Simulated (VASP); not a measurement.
# BiSBr (a cell with a defect) in VASP: a series of runs, part 2 of 2

VASP 6.6.1. Earlier steps stand in the parts before.

### 3 Single point, PBE

INCAR

```
SYSTEM = BiSBr
  PREC = Accurate
  ENCUT = 520
  EDIFF = 1E-6
  ISMEAR = -1
  SIGMA = 0.1
  LREAL = .False.
  LASPH = .True.
  NELM = 100
  ALGO = Fast
  ISIF = 2
  LWAVE = .False.
  LCHARG = .False.
  GGA = PE
  NBANDS = 68
```

KPOINTS

```
Automatic mesh
0
Gamma
  2 2 4
  0 0 0
```

POSCAR

```
BiSBr
1.0
    8.2532780000      0.0015620000      0.0465130000
    0.0018900000      9.7450890000      0.0234830000
    0.0232570000      0.0097080000      4.0640290000
Bi S Br
4 4 4
Direct
    0.1371564879      0.1351436890      0.2608657224
    0.8483042456      0.8676482540      0.6967956776
    0.6298387720      0.3536960306      0.3012870886
    0.3774625000      0.6249837694      0.7497885947
    0.8436236967      0.0420096922      0.2526854551
    0.3590193757      0.4244614497      0.2181301619
    0.6541221048      0.5504315577      0.7174230386
    0.5095821666      0.1860285872      0.7256791955
    0.2021268951      0.9392135237      0.7471053776
    0.4920631362      0.8139000351      0.2704077291
    1.0190798821      0.6535027430      0.2233008998
    0.0009120513      0.3156967628      0.7758059971
```

Potentials or basis: VASP PAW PBE potentials, release 64 (Bi_d, S, Br).

The run is started by

```bash
> cat potpaw_PBE.64/Bi_d/POTCAR potpaw_PBE.64/S/POTCAR potpaw_PBE.64/Br/POTCAR > POTCAR
> mpirun -np 1 vasp_std > vasp.out
```

OUTCAR:

```text
SYSTEM = BiSBr
   PREC = Accurate
   ENCUT = 520
   EDIFF = 1E-6
   ISMEAR = -1
   LREAL = .False.
   LASPH = .True.
   NELM = 100
   ISIF = 2
   GGA = PE

 ion  position               nearest neighbor table
   1  0.137  0.135  0.261-   5 2.59   9 2.80  12 2.87   9 2.88  12 2.95
   2  0.848  0.868  0.697-   5 2.47   5 2.83   9 3.01  11 3.17  11 3.31
   3  0.630  0.354  0.301-   6 2.37   8 2.56   7 2.57   8 3.04   7 3.05   4 3.82
   4  0.377  0.625  0.750-   7 2.40   6 2.72  10 2.83   6 2.93  10 2.97   3 3.82
   5  0.844  0.042  0.253-   2 2.47   1 2.59   2 2.83
[... 1075 lines left out ...]
 -----------------------------------------------------------------------------
  energy-cutoff  :      520.00
  volume of cell :      326.85
      direct lattice vectors                 reciprocal lattice vectors
     8.253278000  0.001562000  0.046513000     0.121167890 -0.000021829 -0.000693349
     0.001890000  9.745089000  0.023483000    -0.000018040  0.102616383 -0.000245023
     0.023257000  0.009708000  4.064029000    -0.001386668 -0.000592694  0.246070587

 POSITION                                       TOTAL-FORCE (eV/Angst)
 -----------------------------------------------------------------------------------
      1.13831      1.31973      1.06972         1.104234      1.670053     -0.051363
      7.01914      8.46340      2.89163        -0.124723     -1.862606      0.795569
      5.20591      3.45071      1.26204         2.169724     -1.647285     -0.674029
      3.13392      6.09839      3.07940        -1.743545     -1.046767      0.012313
      6.96862      0.41316      1.06715        -0.439367      0.614788     -0.981942
      2.96896      4.13909      0.91315        -2.972219      1.099021      0.161232
      5.41638      5.37199      2.95898         2.095675      0.697817      0.690733
      4.22295      1.82071      2.97725        -0.254157     -0.566772      0.441642
      1.68736      9.16029      3.06772        -0.360658     -0.439877      0.275638
      4.06896      7.93492      1.14095         0.771427      0.943505     -0.643629
      0.16390      6.37064      0.92373        -0.335156      0.644675      0.274384
      0.02617      3.08403      3.16035         0.088766     -0.106551     -0.300550
 -----------------------------------------------------------------------------------
    total drift:                               -0.000017     -0.000763      0.000059

  FREE ENERGIE OF THE ION-ELECTRON SYSTEM (eV)
  ---------------------------------------------------
  free  energy   TOTEN  =       -42.1609836661 eV

  energy  without entropy=      -42.1353345340  energy(sigma->0) =      -42.14815910
```

OSZICAR:

```text
N       E                     dE             d eps       ncg     rms          rms(c)
DAV:   1     0.126074074253E+04    0.12607E+04   -0.51665E+04  1632   0.169E+03
DAV:   2     0.151967379344E+03   -0.11088E+04   -0.10696E+04  1768   0.439E+02
DAV:   3    -0.334957332917E+02   -0.18546E+03   -0.17656E+03  1980   0.194E+02
DAV:   4    -0.455161268561E+02   -0.12020E+02   -0.11801E+02  1888   0.503E+01
DAV:   5    -0.460703996008E+02   -0.55427E+00   -0.55154E+00  2100   0.110E+01    0.139E+01
RMM:   6    -0.422575397764E+02    0.38129E+01   -0.54400E+00  1994   0.690E+00    0.962E+00
RMM:   7    -0.422251202062E+02    0.32420E-01   -0.30254E+00  2149   0.446E+00    0.542E+00
RMM:   8    -0.422923061719E+02   -0.67186E-01   -0.72323E-01  2042   0.345E+00    0.146E+00
RMM:   9    -0.421568459371E+02    0.13546E+00   -0.21040E-01  2247   0.187E+00    0.447E-01
RMM:  10    -0.421605509448E+02   -0.37050E-02   -0.48450E-02  2641   0.861E-01    0.279E-01
RMM:  11    -0.421607838701E+02   -0.23293E-03   -0.52287E-03  2469   0.288E-01    0.114E-01
RMM:  12    -0.421609577775E+02   -0.17391E-03   -0.15668E-03  2492   0.140E-01    0.461E-02
RMM:  13    -0.421609774962E+02   -0.19719E-04   -0.24130E-04  2615   0.640E-02    0.198E-02
RMM:  14    -0.421609827505E+02   -0.52543E-05   -0.57976E-05  2405   0.278E-02    0.787E-03
RMM:  15    -0.421609835402E+02   -0.78970E-06   -0.11482E-05  2300   0.133E-02    0.410E-03
RMM:  16    -0.421609836661E+02   -0.12592E-06   -0.17975E-06  1255   0.696E-03
   1 F= -.42160984E+02 E0= -.42148159E+02  d E =-.256491E-01
```

stdout:

```text
POSCAR found type information on POSCAR BiS Br
 POSCAR found :  3 types and      12 ions
 scaLAPACK will be used
 LDA part: xc-table for (Slater+PW92), standard interpolation
 POSCAR, INCAR and KPOINTS ok, starting setup
 FFT: planning ... GRIDC
 FFT: planning ... GRID_SOFT
 FFT: planning ... GRID
 WAVECAR not read
 entering main loop
```

Wall time 3 min (1 thread of Intel Xeon 6975P-C (Granite Rapids), shared host); peak memory 0.47 GiB.

Results:

| Property | Result |
| --- | --- |
| Free energy | -42.1610 eV |
| Pressure | 5.3 GPa |
| Largest force | 3.173 eV/Å |
| Band gap on the k mesh | 0.58 eV, indirect (least direct gap 0.72 eV) |

Forces on the atoms (eV/Å):
```
Bi   1.104  1.670 -0.051
Bi  -0.125 -1.863  0.796
Bi   2.170 -1.647 -0.674
Bi  -1.744 -1.047  0.012
S   -0.439  0.615 -0.982
S   -2.972  1.099  0.161
S    2.096  0.698  0.691
S   -0.254 -0.567  0.442
Br  -0.361 -0.440  0.276
Br   0.771  0.944 -0.644
Br  -0.335  0.645  0.274
Br   0.089 -0.107 -0.301
```

Stress tensor (GPa, compression positive):
```
 6.30 -1.26 -0.22
-1.26  4.83 -2.38
-0.22 -2.38  4.86
```

Levels at points of the mesh, in eV from the valence-band top:
| k point | band 53 | band 54 | band 55 | band 56 | band 57 | band 58 | band 59 | band 60 |
| --- | --- | --- | --- | --- | --- | --- | --- | --- |
| (0.00, 0.00, 0.00) | -1.00 | -0.87 | -0.49 | -0.19 | 0.90 | 1.07 | 1.30 | 1.86 |
| (0.50, 0.00, 0.00) | -0.87 | -0.75 | -0.50 | -0.02 | 0.88 | 1.06 | 1.21 | 1.78 |
| (0.00, 0.50, 0.00) | -0.92 | -0.79 | -0.47 | 0.00 | 0.72 | 0.96 | 1.09 | 1.86 |
| (0.50, 0.50, 0.00) | -0.84 | -0.76 | -0.47 | -0.03 | 0.74 | 0.87 | 1.27 | 1.80 |
| (0.00, 0.00, 0.50) | -1.40 | -0.94 | -0.62 | -0.46 | 0.88 | 1.76 | 2.10 | 2.44 |
| (0.50, 0.00, 0.50) | -1.45 | -0.85 | -0.69 | -0.51 | 1.13 | 1.80 | 2.02 | 2.37 |
| (0.00, 0.50, 0.50) | -1.31 | -0.65 | -0.42 | -0.15 | 0.67 | 1.50 | 1.90 | 2.18 |
| (0.50, 0.50, 0.50) | -1.60 | -0.80 | -0.53 | -0.16 | 1.02 | 1.72 | 2.10 | 2.46 |

Caveat: spin-orbit coupling is left out, which as a rule narrows the gap of such compounds by several tenths of an eV.

### 4 Single point, PBE

INCAR

```
  PREC = Accurate
  ENCUT = 520
  EDIFF = 1E-6
  ISMEAR = -1
  SIGMA = 0.1
  LREAL = False
  LASPH = True
  NELM = 100
  ALGO = Fast
  ISIF = 2
  LWAVE = False
  LCHARG = False
  GGA = PE
  NBANDS = 68
```

KPOINTS

```
regular mesh
0
Gamma
  2 2 4
```

POSCAR

```
BiSBr
1.0
    8.2532780000      0.0015620000      0.0465130000
    0.0018900000      9.7450890000      0.0234830000
    0.0232570000      0.0097080000      4.0640290000
Bi S Br
4 4 4
Direct
    0.1326377460      0.1465179581      0.2648617762
    0.8473137506      0.8674386741      0.6870019464
    0.6320375020      0.3473854112      0.3077882535
    0.3782040474      0.6180188216      0.7435954958
    0.8537102789      0.0648830940      0.2189924639
    0.3540185342      0.4261027619      0.2264817413
    0.6649607577      0.5614402797      0.7469959929
    0.5027524462      0.1890291131      0.7150978757
    0.2079527150      0.9262202625      0.7491024461
    0.5049992198      0.8108625500      0.2706505013
    1.0294862407      0.6477768238      0.2080904844
    0.0004035197      0.3188756589      0.7796347108
```

The run is started by

```bash
> cat potpaw_PBE.64/Bi_d/POTCAR potpaw_PBE.64/S/POTCAR potpaw_PBE.64/Br/POTCAR > POTCAR
> mpirun -np 1 vasp_std > vasp.out
```

Run time: 3 min. Hardware: 1 thread of Intel Xeon 6975P-C (Granite Rapids), shared host; peak memory 0.47 GiB.

Results (log left out):

* Free energy: -42.4217 eV
* Pressure: 3.8 GPa
* Largest force: 2.549 eV/Å
* Band gap on the k mesh: 0.65 eV, indirect (least direct gap 0.73 eV)

Forces in eV/Å, atoms in the order of the input:
```
Bi   2.459  0.655  0.155
Bi   0.123 -0.843  0.047
Bi   1.373 -0.329 -0.613
Bi  -1.180 -0.667 -0.043
S   -1.643 -1.382 -0.040
S   -1.686  0.795  0.223
S    1.474 -0.212  0.037
S   -0.224 -0.713  0.909
Br  -0.866  0.555  0.034
Br   0.744  1.013 -0.553
Br  -0.612  0.800  0.307
Br   0.038  0.328 -0.463
```

Stress tensor (GPa, compression positive):
```
 5.57 -0.63 -0.83
-0.63  2.88 -2.42
-0.83 -2.42  2.92
```

Levels at points of the mesh, in eV from the valence-band top:
| k point | band 54 | band 55 | band 56 | band 57 | band 58 | band 59 |
| --- | --- | --- | --- | --- | --- | --- |
| (0.00, 0.00, 0.00) | -0.70 | -0.54 | -0.18 | 1.00 | 1.16 | 1.47 |
| (0.50, 0.00, 0.00) | -0.68 | -0.56 | 0.00 | 0.90 | 0.99 | 1.37 |
| (0.00, 0.50, 0.00) | -0.64 | -0.49 | -0.06 | 0.69 | 1.06 | 1.38 |
| (0.50, 0.50, 0.00) | -0.69 | -0.50 | -0.07 | 0.66 | 1.04 | 1.44 |
| (0.00, 0.00, 0.50) | -1.03 | -0.62 | -0.50 | 0.86 | 1.34 | 1.72 |
| (0.50, 0.00, 0.50) | -0.88 | -0.63 | -0.57 | 1.23 | 1.39 | 1.55 |
| (0.00, 0.50, 0.50) | -0.75 | -0.39 | -0.20 | 0.65 | 1.10 | 1.59 |
| (0.50, 0.50, 0.50) | -0.85 | -0.46 | -0.24 | 1.05 | 1.35 | 1.66 |

Caveat: spin-orbit coupling is left out, which as a rule narrows the gap of such compounds by several tenths of an eV.
